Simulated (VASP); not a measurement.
# SbC (P4/mmm) in VASP: further runs, part 2 of 2

VASP 6.6.1. The steps go on from the part before.

## 3. Single point, PBE+D3(BJ)

This run uses another cell than the first one, of 14.51 Å³/atom.

INCAR

```
SYSTEM = SbC
  PREC = Accurate
  ENCUT = 600
  EDIFF = 1E-6
  ISMEAR = -1
  SIGMA = 0.05
  LREAL = .FALSE.
  LASPH = .TRUE.
  NELM = 120
  ALGO = Normal
  ISIF = 2
  LWAVE = .FALSE.
  LCHARG = .FALSE.
  GGA = PE
  IVDW = 12
  NBANDS = 12
  GGA_COMPAT = .FALSE.
```

KPOINTS

```
regular mesh
0
G
  7 7 6
  0 0 0
```

POSCAR

```
SbC
1.0
    3.0905007079      0.0000000000      0.0000000000
    0.0000000000      3.0905007079      0.0000000000
    0.0000000000      0.0000000000      3.0377412862
C Sb
1 1
Direct
    0.0000000000      0.0000000000      0.0000000000
    0.5000000000      0.5000000000      0.5000000000
```

Potentials or basis: VASP PAW PBE potentials, release 64 (C, Sb).

Command:

```bash
cat potpaw_PBE.64/C/POTCAR potpaw_PBE.64/Sb/POTCAR > POTCAR
mpirun -np 1 vasp_std > vasp.out
```

OUTCAR:

```text
SYSTEM = SbC
   PREC = Accurate
   ENCUT = 600
   EDIFF = 1E-6
   ISMEAR = -1
   LREAL = .FALSE.
   LASPH = .TRUE.
   NELM = 120
   ISIF = 2
   GGA = PE
   IVDW = 12
 IVDW          = 12

 ion  position               nearest neighbor table
   1  0.000  0.000  0.000-   2 2.66   2 2.66   2 2.66   2 2.66   2 2.66   2 2.66   2 2.66   2 2.66

   2  0.500  0.500  0.500-   1 2.66   1 2.66   1 2.66   1 2.66   1 2.66   1 2.66   1 2.66   1 2.66

  LATTYP: Found a simple tetragonal cell.
 ALAT       =     3.0905007079
 C/A-ratio  =     0.9829285198

  Lattice vectors:

[... 548 lines left out ...]

 Edisp (eV)   -0.79850

 E8    (eV) :    -0.3404

  FORCE on cell =-STRESS in cart. coord.  units (eV):
  Direction    XX          YY          ZZ          XY          YZ          ZX
  --------------------------------------------------------------------------------------
  -------------------------------------------------------------------------------------
  Total      -0.18125    -0.18125    -0.18389     0.00000     0.00000     0.00000
  in kB     -10.00894   -10.00894   -10.15445     0.00000     0.00000     0.00000
  external pressure =      -10.06 kB  Pullay stress =        0.00 kB

 VOLUME and BASIS-vectors are now :
 -----------------------------------------------------------------------------
  energy-cutoff  :      600.00
  volume of cell :       29.01
      direct lattice vectors                 reciprocal lattice vectors
     3.090500708  0.000000000  0.000000000     0.323572163  0.000000000  0.000000000
     0.000000000  3.090500708  0.000000000     0.000000000  0.323572163  0.000000000
     0.000000000  0.000000000  3.037741286     0.000000000  0.000000000  0.329191957

 POSITION                                       TOTAL-FORCE (eV/Angst)
 -----------------------------------------------------------------------------------
      0.00000      0.00000      0.00000         0.000000      0.000000      0.000000
      1.54525      1.54525      1.51887         0.000000      0.000000      0.000000
 -----------------------------------------------------------------------------------
    total drift:                               -0.000000     -0.000000     -0.000000

  FREE ENERGIE OF THE ION-ELECTRON SYSTEM (eV)
  ---------------------------------------------------
  free  energy   TOTEN  =        -9.7058866988 eV

  energy  without entropy=       -9.6962960181  energy(sigma->0) =       -9.70109136
```

OSZICAR:

```text
N       E                     dE             d eps       ncg     rms          rms(c)
DAV:   1     0.227183808388E+02    0.22718E+02   -0.41020E+03   960   0.703E+02
DAV:   2    -0.802594817366E+01   -0.30744E+02   -0.29550E+02  1404   0.103E+02
DAV:   3    -0.966130347401E+01   -0.16354E+01   -0.15660E+01  1132   0.227E+01
DAV:   4    -0.967398357130E+01   -0.12680E-01   -0.12675E-01  1080   0.249E+00
DAV:   5    -0.967405991118E+01   -0.76340E-04   -0.76340E-04  1152   0.204E-01    0.537E+00
DAV:   6    -0.896799944444E+01    0.70606E+00   -0.67529E+00  1024   0.907E+00    0.235E+00
DAV:   7    -0.891384010818E+01    0.54159E-01   -0.36064E-01  1000   0.304E+00    0.114E+00
DAV:   8    -0.890937309035E+01    0.44670E-02   -0.53917E-02  1032   0.135E+00    0.241E-01
DAV:   9    -0.890735977135E+01    0.20133E-02   -0.92675E-03  1124   0.396E-01    0.689E-02
DAV:  10    -0.890739338958E+01   -0.33618E-04   -0.61425E-04  1104   0.141E-01    0.224E-02
DAV:  11    -0.890738874894E+01    0.46406E-05   -0.23638E-05  1080   0.279E-02    0.849E-03
DAV:  12    -0.890738810097E+01    0.64797E-06   -0.48992E-07   672   0.516E-03
   1 F= -.97058867E+01 E0= -.97010914E+01  d E =-.959068E-02
```

stdout:

```text
POSCAR found type information on POSCAR C Sb
 POSCAR found :  2 types and       2 ions
 scaLAPACK will be used
 LDA part: xc-table for (Slater+PW92), standard interpolation
 POSCAR, INCAR and KPOINTS ok, starting setup
 FFT: planning ... GRIDC
 FFT: planning ... GRID_SOFT
 FFT: planning ... GRID
 WAVECAR not read
 entering main loop
```

Wall time 23 s (1 thread of Intel Xeon 8259CL, shared host); peak memory 0.17 GiB.

What came out:

* Free energy: -9.7059 eV
* Pressure: -1.0 GPa
* Band gap on the k mesh: zero (an odd number of electrons rules out a gap without spin polarisation)
* Dispersion energy per atom: -0.399 eV

Levels at points of the mesh, in eV from the Fermi level:
```csv
k point,band 1,band 2,band 3,band 4,band 5,band 6,band 7,band 8,band 9
"(0.00, 0.00, 0.00)",-15.37,-3.72,-1.71,-1.71,-1.34,5.53,5.78,8.09,8.09
"(0.00, 0.00, 0.50)",-11.55,-11.34,0.48,0.48,0.64,2.31,4.43,4.43,8.51
```

Caveat: three body term missing; spin-orbit coupling is left out, which moves the levels of the heavy elements.

## 4. Single point, PBE+D3(BJ)

This run uses another cell than the first one, of 14.51 Å³/atom.

INCAR

```
SYSTEM = SbC
ALGO = Normal ; EDIFF = 1E-6
ENCUT = 600 ; GGA = PE
GGA_COMPAT = .False. ; ISIF = 2
ISMEAR = -1 ; IVDW = 12
LASPH = .True. ; LCHARG = .False.
LREAL = .False. ; LWAVE = .False.
NBANDS = 12 ; NELM = 120
PREC = Accurate ; SIGMA = 0.05
```

KPOINTS

```
k-points
0
Gamma
  7 7 7
  0 0 0
```

POSCAR is that of step 3.

Command:

```bash
cat potpaw_PBE.64/C/POTCAR potpaw_PBE.64/Sb/POTCAR > POTCAR
mpirun -np 1 vasp_std > vasp.out
```

It took 23 s on 1 thread of Intel Xeon 8259CL, shared host; peak memory 0.17 GiB.

The run converged. Its results:

```yaml
Free_energy: -9.6595 eV
Pressure: -1.4 GPa
Band_gap_on_the_k_mesh: zero (an odd number of electrons rules out a gap without spin polarisation)
Dispersion_energy_per_atom: -0.399 eV
```

Stress tensor (GPa, compression positive):
```
-3.09  0.00  0.00
 0.00 -3.09  0.00
 0.00  0.00  1.93
```

Levels at points of the mesh, in eV from the Fermi level:
| k point | band 1 | band 2 | band 3 | band 4 | band 5 | band 6 | band 7 | band 8 |
| --- | --- | --- | --- | --- | --- | --- | --- | --- |
| (0.00, 0.00, 0.00) | -15.50 | -3.84 | -1.82 | -1.82 | -1.46 | 5.40 | 5.65 | 7.98 |

Caveat: three body term missing; spin-orbit coupling is left out, which moves the levels of the heavy elements.

## 5. Single point, PBE+D3(BJ)

This run uses another cell than the first one, of 14.80 Å³/atom.

INCAR

```
SYSTEM = SbC
  PREC = Accurate
  ENCUT = 600
  EDIFF = 1E-6
  ISMEAR = -1
  SIGMA = 0.05
  LREAL = .FALSE.
  LASPH = .TRUE.
  NELM = 120
  ALGO = Normal
  ISIF = 2
  LWAVE = .FALSE.
  LCHARG = .FALSE.
  GGA = PE
  IVDW = 12
  NBANDS = 12
  GGA_COMPAT = .FALSE.
```

KPOINTS

```
Automatic mesh
0
G
  7 7 7
  0 0 0
```

POSCAR

```
SbC
1.0
    3.1109681965      0.0000000000      0.0000000000
    0.0000000000      3.1109681965      0.0000000000
    0.0000000000      0.0000000000      3.0578593645
C Sb
1 1
Direct
    0.0000000000      0.0000000000      0.0000000000
    0.5000000000      0.5000000000      0.5000000000
```

Command:

```bash
cat potpaw_PBE.64/C/POTCAR potpaw_PBE.64/Sb/POTCAR > POTCAR
mpirun -np 1 vasp_std > vasp.out
```

Wall time 22 s (1 thread of Intel Xeon 8259CL, shared host); peak memory 0.17 GiB.

It converged, with:

| Quantity | Value |
| --- | --- |
| Free energy | -9.6515 eV |
| Pressure | -3.0 GPa |
| Band gap on the k mesh | zero (an odd number of electrons rules out a gap without spin polarisation) |
| Dispersion energy per atom | -0.392 eV |

Stress tensor (GPa, compression positive):
```
-4.65  0.00  0.00
 0.00 -4.65  0.00
 0.00  0.00  0.25
```

Levels at points of the mesh, in eV from the Fermi level:
| k point | band 1 | band 2 | band 3 | band 4 | band 5 | band 6 | band 7 | band 8 | band 9 |
| --- | --- | --- | --- | --- | --- | --- | --- | --- | --- |
| (0.00, 0.00, 0.00) | -15.29 | -3.95 | -1.76 | -1.76 | -1.40 | 5.42 | 5.66 | 7.79 | 7.79 |

Caveat: three body term missing; the cell stands under tension; spin-orbit coupling is left out, which moves the levels of the heavy elements.

## 6. Overview

| cell | k mesh | gap on the mesh (eV) | pressure (GPa) |
| --- | --- | --- | --- |
| a = 3.070, b = 3.070, c = 3.017 Å, 2 atoms | 7 × 7 × 7 | none | 0.7 |
| a = 3.091, b = 3.091, c = 3.038 Å, 2 atoms | 7 × 7 × 6 | none | -1.0 |
| a = 3.091, b = 3.091, c = 3.038 Å, 2 atoms | 7 × 7 × 7 | none | -1.4 |
| a = 3.111, b = 3.111, c = 3.058 Å, 2 atoms | 7 × 7 × 7 | none | -3.0 |

Alike in all rows: task single point; level PBE+D3(BJ); potentials or basis VASP PAW PBE potentials, release 64 (C, Sb); no spin polarisation; cutoff (eV) 600; smearing fermi-dirac 0.05 eV.

Caveats: three body term missing; spin-orbit coupling is left out, which moves the levels of the heavy elements; the cell stands under tension (at least some runs).

Absolute energies hang on the potentials; compare differences alone.
